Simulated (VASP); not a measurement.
These are rev-vdW-DF2, VASP's PBE PAW potentials (set 64) (plane waves; VASP) values and carry that method's errors.

VASP ran on this input.

**KPOINTS**
```
k-points along high-symmetry lines
10
Line-mode
Reciprocal
  0.000000   0.000000   0.000000 ! GAMMA
 -0.000000   0.500000   0.000000 ! M

 -0.000000   0.500000   0.000000 ! M
 -0.333333   0.666667   0.000000 ! K

 -0.333333   0.666667   0.000000 ! K
  0.000000   0.000000   0.000000 ! GAMMA

  0.000000   0.000000   0.000000 ! GAMMA
  0.000000   0.000000   0.500000 ! A

  0.000000   0.000000   0.500000 ! A
 -0.000000   0.500000   0.500000 ! L

 -0.000000   0.500000   0.500000 ! L
 -0.333333   0.666667   0.500000 ! H

 -0.333333   0.666667   0.500000 ! H
  0.000000   0.000000   0.500000 ! A

 -0.000000   0.500000   0.500000 ! L
 -0.000000   0.500000   0.000000 ! M

 -0.333333   0.666667   0.500000 ! H
 -0.333333   0.666667   0.000000 ! K
```

INCAR:
```
LWAVE = F
EDIFF = 1E-7
LREAL = F   ! projection in real space or not
LASPH = T   ! aspherical one-centre terms
PARAM1 = 0.1234568
NELM = 100   ! most electronic steps
LCHARG = F
ENCUT = 520   ! plane-wave cut-off (eV)
ALGO = Normal
ZAB_VDW = -1.8867
AGGAC = 0.0
LUSE_VDW = T
SYSTEM = HfB2
ICHARG = 11
ISMEAR = 0   ! Gaussian
SIGMA = 0.05   ! width (eV)
PARAM2 = 0.7114
GGA = MK
LORBIT = 11
LMAXMIX = 6
PREC = Accurate
```

**POSCAR**
```
HfB2
1
    1.5663757210    -2.7130425632     0.0000000000
    1.5663757210     2.7130425632    -0.0000000000
    0.0000000000    -0.0000000000     3.4825638681
Hf B
1 2
Direct
  0.0000000000   0.0000000000   0.0000000000
  0.3333330000   0.6666670000   0.5000000000
  0.6666670000   0.3333330000   0.5000000000
```

POTCAR, in this order: Hf_pv B (PBE.64 set). Program: vasp_std. Read from the step before: CHGCAR.

What VASP printed:

File OUTCAR:
```
 ion  position               nearest neighbor table
   1  0.000  0.000  0.000-   2 2.51   3 2.51   2 2.51   3 2.51   3 2.51   3 2.51   2 2.51   2 2.51
                             3 2.51   3 2.51   2 2.51   2 2.51
   2  0.333  0.667  0.500-   3 1.81   3 1.81   3 1.81   1 2.51   1 2.51   1 2.51   1 2.51   1 2.51
                             1 2.51
   3  0.667  0.333  0.500-   2 1.81   2 1.81   2 1.81   1 2.51   1 2.51   1 2.51   1 2.51   1 2.51
                             1 2.51
  LATTYP: Found a hexagonal cell.
 ALAT       =     3.1327516418
 C/A-ratio  =     1.1116629297
 Subroutine PRICEL returns:
 Original cell was already a primitive cell.
 Subroutine GETGRP returns: Found 24 space group operations
The static configuration has the point symmetry D_6h.
The dynamic configuration has the point symmetry D_6h.
 Subroutine INISYM returns: Found 24 space group operations
   k-points           NKPTS =     90   k-points in BZ     NKDIM =     90   number of bands    NBANDS=     12
   number of dos      NEDOS =    301   number of ions     NIONS =      3
   total plane-waves  NPLWV =  16128
   dimension x,y,z NGX =    24 NGY =   24 NGZ =   28
   dimension x,y,z NGXF=    48 NGYF=   48 NGZF=   56
   ions per type =               1   2
   PREC   = accura    normal or accurate (medium, high low for compatibility)
   ISTART =      0    job   : 0-new  1-cont  2-samecut
   ICHARG =     11    charge: 1-file 2-atom 10-const
   ISPIN  =      1    spin polarized calculation?
   LNONCOLLINEAR =      F non collinear calculations
   LSORBIT =      F    spin-orbit coupling
   INIWAV =      1    electr: 0-lowe 1-rand  2-diag
   ENCUT  =  520.0 eV  38.22 Ry    6.18 a.u.   5.82  5.82  6.48*2*pi/ulx,y,z
   NELM   =    100;   NELMIN=  2; NELMDL= -5     # of ELM steps
   EDIFF  = 0.1E-06   stopping-criterion for ELM
   LREAL  =      F    real-space projection
   NLSPLINE    = F    spline interpolate recip. space projectors
   LMAXMIX     =    6 max onsite mixed and CHGCAR
   VOSKOWN=      0    Vosko Wilk Nusair interpolation
   EDIFFG = 0.1E-05   stopping-criterion for IOM
   NSW    =      0    number of steps for IOM
   NBLOCK =      1;   KBLOCK =      1    inner block; outer block
   IBRION =     -1    ionic relax: 0-MD 1-quasi-New 2-CG
...
```

OSZICAR:
```
       N       E                     dE             d eps       ncg     rms          rms(c)
DAV:   1     0.321365384796E+02    0.32137E+02   -0.84741E+03  2160   0.126E+03
DAV:   2    -0.205772365831E+02   -0.52714E+02   -0.49270E+02  2780   0.236E+02
DAV:   3    -0.223171267851E+02   -0.17399E+01   -0.17077E+01  2796   0.315E+01
DAV:   4    -0.223367043770E+02   -0.19578E-01   -0.19291E-01  2624   0.352E+00
DAV:   5    -0.223369717683E+02   -0.26739E-03   -0.26729E-03  2748   0.334E-01
DAV:   6    -0.223369787066E+02   -0.69383E-05   -0.69371E-05  2640   0.442E-02
DAV:   7    -0.223369789485E+02   -0.24193E-06   -0.24302E-06  2728   0.623E-03
DAV:   8    -0.223369789555E+02   -0.69658E-08   -0.66046E-08  1988   0.956E-04
   1 F= -.22336979E+02 E0= -.22335858E+02  d E =-.224291E-02
```

File OUTCAR:
```
 val. band max:        7.9859068219   @ k =  -0.0000   0.0000   0.5000

 cond. band min:       8.0391794188   @ k =   0.0000   0.0000   0.4444



 k-point     1 :       0.0000    0.0000    0.0000
  band No.  band energies     occupation
      1     -23.0458      2.00000
      2     -22.5319      2.00000
      3     -22.5319      2.00000
      4      -6.0927      2.00000
      5       4.6038      2.00000
      6       4.7373      2.00000
      7       4.7374      2.00000
      8       4.8465      2.00000
      9      11.6358      0.00000
     10      11.6358      0.00000
     11      12.2247      0.00000
     12      12.2266      0.00000

 k-point     2 :       0.0000    0.0556    0.0000
  band No.  band energies     occupation
      1     -23.0418      2.00000
      2     -22.5569      2.00000
      3     -22.5374      2.00000
      4      -6.0253      2.00000
      5       4.5417      2.00000
      6       4.6746      2.00000
      7       4.7345      2.00000
      8       4.7859      2.00000
      9      11.5882      0.00000
     10      11.5948      0.00000
     11      11.7279      0.00000
     12      11.8105      0.00000

 k-point     3 :       0.0000    0.1111    0.0000
  band No.  band energies     occupation
      1     -23.0302      2.00000
      2     -22.6283      2.00000
      3     -22.5533      2.00000
      4      -5.8269      2.00000
      5       4.0233      2.00000
      6       4.6221      2.00000
      7       4.7196      2.00000
      8       4.8675      2.00000
      9      10.7675      0.00000
     10      11.4388      0.00000
     11      11.4551      0.00000
     12      11.9270      0.00000

 k-point     4 :       0.0000    0.1667    0.0000
  band No.  band energies     occupation
      1     -23.0123      2.00000
      2     -22.7357      2.00000
      3     -22.5774      2.00000
      4      -5.5068      2.00000
      5       3.3079      2.00000
      6       4.3966      2.00000
      7       4.6792      2.00000
...
```

The density is held fixed in this step, so its total energy and stress have no physical meaning. Unless said otherwise, spin-orbit coupling is left out, though it shifts the bands of the heavy elements here.

The compound is HfB2 in the AlB2 type structure. It is a metal: the small step between the printed valence band maximum and conduction band minimum is an artefact of the k-points sampled, not a band gap. It was relaxed first.
